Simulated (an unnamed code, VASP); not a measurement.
One calculation of GaF, two programs

```
Ga F
1.0
     2.88766    0.00000    0.00000
     0.00000    2.88766    0.00000
     0.00000    0.00000    3.91613
Ga F
1 1
Cartesian
  0.0000 0.0000 0.0000
  1.4438 1.4438 1.9581
```

Change from the starting cell: species swapped into the MgIn type (P4/mmm, No. 123).

Alike in both runs: task single point; functional PBE; k mesh 6 × 6 × 4; occupations gaussian, width 0.1 eV; no spin polarisation.

|  | VASP | unnamed code |
| --- | --- | --- |
| version | VASP 6.6.1 | unnamed code |
| potentials or method | VASP PAW PBE potentials, release 64 (Ga_d, F) | scalar-relativistic, plane waves, PAW |
| plane-wave cutoff (eV) | 520 | 420 |
| valence electrons in the cell | 20 | 20 |

|  | VASP | unnamed code | unnamed code less VASP |
| --- | --- | --- | --- |
| gap on the k mesh at the Fermi level (eV) | none | none | - |
| pressure (GPa) | -4.4 | -4.3 | +0.10 |
| largest component of the traceless stress (GPa) | 9.17 | 9.15 | -0.014 |

A gap of «none» marks a metal or a gap that the smearing closes.

Caveats: the k mesh is coarse (spacing up to 0.40 Å⁻¹), so the values aren't converged.

Time and hardware:

|  | VASP | unnamed code |
| --- | --- | --- |
| wall time | not given | 0.58 s |
| run on | 1 core | 1 thread |
| processor | Intel Xeon Platinum 8259CL (Skylake/Cascade Lake) | AMD EPYC 9R45 (Zen 5) |
| launch command | `mpirun -np 1 vasp_std > vasp.out` | `dft run input.yaml --threads 1 --pin off --max-ram 2048MiB --backend cpu --events-out ev --progress --plain --runs-dir out` |

Each time is that of a single run on a shared host, so it is rough. A time includes anything else that the run computed. The unnamed code was a development build. These times show the scale of the cost.
